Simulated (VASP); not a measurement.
# NbGaI2 (P-3m1) in VASP: reference runs

Aim: a first look at NbGaI2 with PBE, on the cell as given.

All numbers are computed with VASP 6.6.1; they aren't measurements. Logs are shortened: lines on timing, memory, paths and dates and some standing lists are left out, and cuts for length are marked.

### 1 The crystal as given

It takes space group P-3m1 (No. 164, trigonal). Conventional cell: a = 4.652 Å, b = 4.652 Å, c = 5.900 Å, α = 90.00°, β = 90.00°, γ = 120.00°. Nb (site symmetry -3m) is surrounded by 2 Ga at 2.95 Å and 6 I at 3.01 Å. Ga (site symmetry -3m) is surrounded by 2 Nb at 2.95 Å and 6 I at 3.12 Å. Around I (site symmetry 3m) lie 3 Nb at 3.01 Å and 3 Ga at 3.12 Å.

The cell was built by a generator and needn't be a form met in nature.

### 2 Single point, PBE

INCAR

```
SYSTEM = NbGaI2
PREC     = Accurate       ! precision mode
ENCUT    = 520            ! plane-wave cutoff, eV
EDIFF    = 1E-7           ! SCF threshold, eV
ISMEAR   = -1             ! smearing method
SIGMA    = 0.05           ! smearing width, eV
LREAL    = .False.        ! projectors in reciprocal space
LASPH    = .True.         ! aspherical terms in the spheres
NELM     = 100            ! most SCF steps
ALGO     = Normal         ! electronic algorithm
ISIF     = 2              ! what is computed and relaxed
LWAVE    = .False.        ! write WAVECAR
LCHARG   = .False.        ! write CHGCAR
GGA      = PE             ! functional
NBANDS   = 28             ! bands
```

KPOINTS

```
Automatic mesh
0
Gamma
  7 7 5
  0 0 0
```

POSCAR

```
NbGaI2
1.0
    4.6517196000      0.0000000000      0.0000000000
   -2.3258598000      4.0285073500      0.0000000000
    0.0000000000      0.0000000000      5.9001393600
Nb Ga I
1 1 2
Direct
    0.0000000000      0.0000000000      0.5000000000
    0.0000000000      0.0000000000      0.0000000000
    0.3333333300      0.6666666700      0.2703000000
    0.6666666700      0.3333333300      0.7297000000
```

Potentials or basis: VASP PAW PBE potentials, release 64 (Nb_sv, Ga_d, I).

Command:

```bash
> cat potpaw_PBE.64/Nb_sv/POTCAR potpaw_PBE.64/Ga_d/POTCAR potpaw_PBE.64/I/POTCAR > POTCAR
> mpirun -np 1 vasp_std > vasp.out
```

OUTCAR:

```text
SYSTEM = NbGaI2
   PREC = Accurate
   ENCUT = 520
   EDIFF = 1E-7
   ISMEAR = -1
   LREAL = .False.
   LASPH = .True.
   NELM = 100
   ISIF = 2
   GGA = PE

 ion  position               nearest neighbor table
   1  0.000  0.000  0.500-   2 2.95   2 2.95   4 3.01   3 3.01   4 3.01   3 3.01   4 3.01   3 3.01

   2  0.000  0.000  0.000-   1 2.95   1 2.95   4 3.12   3 3.12   4 3.12   3 3.12   4 3.12   3 3.12

   3  0.333  0.667  0.270-   1 3.01   1 3.01   1 3.01   2 3.12   2 3.12   2 3.12
   4  0.667  0.333  0.730-   1 3.01   1 3.01   1 3.01   2 3.12   2 3.12   2 3.12

  LATTYP: Found a hexagonal cell.
 ALAT       =     4.6517196000
 C/A-ratio  =     1.2683781198

  Lattice vectors:

 A1 = (   4.6517196000,   0.0000000000,   0.0000000000)
 A2 = (  -2.3258598000,   4.0285073500,   0.0000000000)
 A3 = (   0.0000000000,   0.0000000000,   5.9001393600)

Analysis of symmetry for initial positions (statically):
=====================================================================
 Subroutine PRICEL returns:
 Original cell was already a primitive cell.

 Routine SETGRP: Setting up the symmetry group for a
 hexagonal supercell.

 Subroutine GETGRP returns: Found 12 space group operations
 (whereof 12 operations were pure point group operations)
 out of a pool of 24 trial point group operations.

The static configuration has the point symmetry D_3d.

Analysis of symmetry for dynamics (positions and initial velocities):
=====================================================================
 Subroutine PRICEL returns:
 Original cell was already a primitive cell.

 Routine SETGRP: Setting up the symmetry group for a
 hexagonal supercell.

 Subroutine GETGRP returns: Found 12 space group operations
 (whereof 12 operations were pure point group operations)
 out of a pool of 24 trial point group operations.

The dynamic configuration has the point symmetry D_3d.

 Subroutine INISYM returns: Found 12 space group operations
 (whereof 12 operations are pure point group operations),
 and found     1 'primitive' translations

----------------------------------------------------------------------------------------

                                     Primitive cell

  volume of cell :     110.5656

  direct lattice vectors                    reciprocal lattice vectors
     4.651719600  0.000000000  0.000000000     0.214974265  0.124115449  0.000000000
    -2.325859800  4.028507350  0.000000000     0.000000000  0.248230899  0.000000000
     0.000000000  0.000000000  5.900139360     0.000000000  0.000000000  0.169487522

  length of vectors
     4.651719600  4.651719604  5.900139360     0.248230899  0.248230899  0.169487522

  position of ions in fractional coordinates (direct lattice)
     0.000000000  0.000000000  0.500000000
     0.000000000  0.000000000  0.000000000
     0.333333330  0.666666670  0.270300000
     0.666666670  0.333333330  0.729700000

  ion indices of the primitive-cell ions
   primitive index   ion index
                 1           1
                 2           2
                 3           3
                 4           4

----------------------------------------------------------------------------------------

 KPOINTS: Automatic mesh

Automatic generation of k-mesh.
 Grid dimensions read from file:
 generate k-points for:    7    7    5

 Generating k-lattice:

  Cartesian coordinates                     Fractional coordinates (reciprocal lattice)
     0.030710609  0.017730778  0.000000000     0.142857143  0.000000000  0.000000000
     0.000000000  0.035461557  0.000000000     0.000000000  0.142857143  0.000000000
     0.000000000  0.000000000  0.033897504     0.000000000  0.000000000  0.200000000

  Length of vectors
     0.035461557  0.035461557  0.033897504

  Shift w.r.t. Gamma in fractional coordinates (k-lattice)
     0.000000000  0.000000000  0.000000000

 Subroutine IBZKPT returns following result:
 ===========================================

 Found     32 irreducible k-points:

 Following reciprocal coordinates:
            Coordinates               Weight
  0.000000  0.000000  0.000000      1.000000
  0.142857  0.000000  0.000000      6.000000
  0.285714 -0.000000  0.000000      6.000000
  0.428571 -0.000000  0.000000      6.000000
  0.142857  0.142857  0.000000      6.000000
  0.285714  0.142857  0.000000     12.000000
[... 16 lines left out ...]
  0.000000  0.142857  0.400000      6.000000
  0.285714 -0.000000  0.400000      6.000000
 [... further k-points ...]
   k-points           NKPTS =     32   k-points in BZ     NKDIM =     32   number of bands    NBANDS=     28
   number of dos      NEDOS =    301   number of ions     NIONS =      4
   total plane-waves  NPLWV =  62208
   dimension x,y,z NGX =    36 NGY =   36 NGZ =   48
   dimension x,y,z NGXF=    72 NGYF=   72 NGZF=   96
   ions per type =               1   1   2
   NGX,Y,Z   is equivalent  to a cutoff of  12.87, 12.87, 13.52 a.u.
   NGXF,Y,Z  is equivalent  to a cutoff of  25.73, 25.73, 27.05 a.u.
 SYSTEM =  NbGaI2
   PREC   = accura    normal or accurate (medium, high low for compatibility)
   ISTART =      0    job   : 0-new  1-cont  2-samecut
   ICHARG =      2    charge: 1-file 2-atom 10-const
   ISPIN  =      1    spin polarized calculation?
   LNONCOLLINEAR =      F non collinear calculations
   LSORBIT =      F    spin-orbit coupling
   LASPH  =      T    aspherical Exc in radial PAW
   ENCUT  =  520.0 eV  38.22 Ry    6.18 a.u.   8.65  8.65 10.97*2*pi/ulx,y,z
   NELM   =    100;   NELMIN=  2; NELMDL= -5     # of ELM steps
   EDIFF  = 0.1E-06   stopping-criterion for ELM
   LREAL  =      F    real-space projection
   EDIFFG = 0.1E-05   stopping-criterion for IOM
   NSW    =      0    number of steps for IOM
   IBRION =     -1    ionic relax: 0-MD 1-quasi-New 2-CG
   NFREE  =      0    steps in history (QN), initial steepest desc. (CG)
   ISIF   =      2    stress and relaxation
   ISYM   =      2    0-nonsym 1-usesym 2-fastsym
   POTIM  = 0.5000    time-step for ionic-motion
   TEBEG  =    0.0;   TEEND  =   0.0 temperature during run
   PSTRESS=    0.0 pullay stress
   NELECT =      40.0000    total number of electrons
   NUPDOWN=      -1.0000    fix difference up-down
   EMIN   =  10.00;   EMAX   =-10.00  energy-range for DOS
   EFERMI =   0.00;   METHOD = LEGACY
   ISMEAR =    -1;   SIGMA  =   0.05  broadening in eV -4-tet -1-fermi 0-gaus
   EFERMI_NEDOS =   21; number of points for ismear=-14 and -15
   IALGO  =     38    algorithm
   IMIX   =      4    mixing-type and parameters
     AMIX     =   0.40;   BMIX     =  1.00
     AMIX_MAG =   1.60;   BMIX_MAG =  1.00
  volume/ion in A,a.u.               =      27.64       186.53
  Fermi-wavevector in a.u.,A,eV,Ry     =   1.166509  2.204383 18.514043  1.360744
  Thomas-Fermi vector in A             =   2.303021
   LORBIT       =      0    0 simple, 1 ext, 2 COOP (PROOUT), +10 PAW based schemes
   GGA     = PE    functional components
   LHFCALC =     F    Hartree Fock is set to
   AEXX    =    0.0000 exact exchange contribution
   IVDW    =     0    specifies the selected vdW correction
   LEPSILON=     F    determine dielectric tensor
   LRPA    =     F    only Hartree local field effects (RPA)
 non-spin polarized calculation
  energy-cutoff  :      520.00
  volume of cell :      110.57
 maximum number of plane-waves:      3001
 NGX is ok and might be reduce to    36
   NGX = 17   NGY = 17   NGZ = 21

 number of electron      39.9999997 magnetization

 Free energy of the ion-electron system (eV)
  ---------------------------------------------------
  ext. energy  EPLUGINS =         0.00000000
  ---------------------------------------------------
  free energy    TOTEN  =       -14.92126199 eV

  energy without entropy =      -14.85600364  energy(sigma->0) =      -14.88863281

 E-fermi :   7.1450     XC(G=0):  -9.7880

 val. band max:        7.1446000495   @ k =   0.4286   0.1429   0.2000
 cond. band min:       7.1589690238   @ k =   0.0000   0.4286   0.4000
 fundamental gap:      0.0143689744
 Fermi energy:         7.1449589653

 k-point     1 :       0.0000    0.0000    0.0000
  band No.  band energies     occupation
      1     -48.1674      2.00000
      2     -24.2729      2.00000
      3     -24.2729      2.00000
      4     -24.2191      2.00000
      5      -8.0164      2.00000
      6      -8.0164      2.00000
[... 20 lines left out ...]
     27      11.7619      0.00000
     28      12.0804      0.00000

 k-point     2 :       0.1429    0.0000    0.0000
  band No.  band energies     occupation
      1     -48.1673      2.00000
      2     -24.2754      2.00000
      3     -24.2735      2.00000
      4     -24.2186      2.00000
      5      -8.0246      2.00000
      6      -8.0150      2.00000
[... 20 lines left out ...]
     27      11.2365      0.00000
     28      12.0106      0.00000

 k-point     3 :       0.2857   -0.0000    0.0000
  band No.  band energies     occupation
      1     -48.1672      2.00000
      2     -24.2809      2.00000
      3     -24.2746      2.00000
      4     -24.2175      2.00000
      5      -8.0486      2.00000
      6      -8.0118      2.00000
[... 20 lines left out ...]
     27      10.9049      0.00000
     28      12.0287      0.00000

 k-point     4 :       0.4286   -0.0000    0.0000
  band No.  band energies     occupation
      1     -48.1671      2.00000
      2     -24.2853      2.00000
      3     -24.2755      2.00000
      4     -24.2167      2.00000
      5      -8.0714      2.00000
      6      -8.0092      2.00000
[... 578 lines left out ...]
     27      10.6568      0.00000
     28      11.7775      0.00000

 k-point    23 :       0.0000    0.1429    0.4000
  band No.  band energies     occupation
      1     -48.1673      2.00000
      2     -24.2754      2.00000
      3     -24.2735      2.00000
      4     -24.2197      2.00000
      5      -8.0302      2.00000
      6      -8.0149      2.00000
[... 20 lines left out ...]
     27      11.1268      0.00000
     28      11.3364      0.00000

 k-point    24 :       0.2857   -0.0000    0.4000
  band No.  band energies     occupation
      1     -48.1672      2.00000
      2     -24.2809      2.00000
      3     -24.2746      2.00000
      4     -24.2186      2.00000
      5      -8.0528      2.00000
      6      -8.0117      2.00000
[... 20 lines left out ...]
     27      11.4131      0.00000
     28      12.9713      0.00000

 [... further k-points ...]

------------------------ aborting loop because EDIFF is reached ----------------------------------------

  FORCE on cell =-STRESS in cart. coord.  units (eV):
  Direction    XX          YY          ZZ          XY          YZ          ZX
  --------------------------------------------------------------------------------------
  -------------------------------------------------------------------------------------
  Total        1.5505235      1.5505235     -3.0949098      0.0000000      0.0000000      0.0000000
  in kB       22.4682366     22.4682367    -44.8475396      0.0000000      0.0000000      0.0000000
  external PRESSURE =       0.0296445 kB  Pullay stress =       0.0000000 kB

 VOLUME and BASIS-vectors are now :
 -----------------------------------------------------------------------------
  energy-cutoff  :      520.00
  volume of cell :      110.57
      direct lattice vectors                 reciprocal lattice vectors
     4.651719600  0.000000000  0.000000000     0.214974265  0.124115449  0.000000000
    -2.325859800  4.028507350  0.000000000     0.000000000  0.248230899  0.000000000
     0.000000000  0.000000000  5.900139360     0.000000000  0.000000000  0.169487522

 POSITION                                       TOTAL-FORCE (eV/Angst)
 -----------------------------------------------------------------------------------
      0.00000      0.00000      2.95007        -0.000000      0.000000      0.000000
      0.00000      0.00000      0.00000        -0.000000      0.000000      0.000000
     -0.00000      2.68567      1.59481        -0.000000      0.000000      0.860601
      2.32586      1.34284      4.30533         0.000000     -0.000000     -0.860601
 -----------------------------------------------------------------------------------
    total drift:                               -0.000000      0.000000      0.000000

  FREE ENERGIE OF THE ION-ELECTRON SYSTEM (eV)
  ---------------------------------------------------
  free  energy   TOTEN  =       -14.9212619851 eV

  energy  without entropy=      -14.8560036438  energy(sigma->0) =      -14.88863281
```

It took 42 s on 1 thread of Intel Xeon 6975P-C (Granite Rapids), shared host; peak memory 0.29 GiB.

Results:

* Free energy: -14.9213 eV
* Pressure: 0.0 GPa
* Largest force: 0.861 eV/Å
* Band gap on the k mesh: none (metal or under the smearing width)

Forces in eV/Å, atoms in the order of the input:
```
Nb   0.000  0.000  0.000
Ga   0.000  0.000  0.000
I    0.000  0.000  0.861
I    0.000  0.000 -0.861
```

Stress tensor (GPa, compression positive):
```
 2.25  0.00  0.00
 0.00  2.25  0.00
 0.00  0.00 -4.48
```
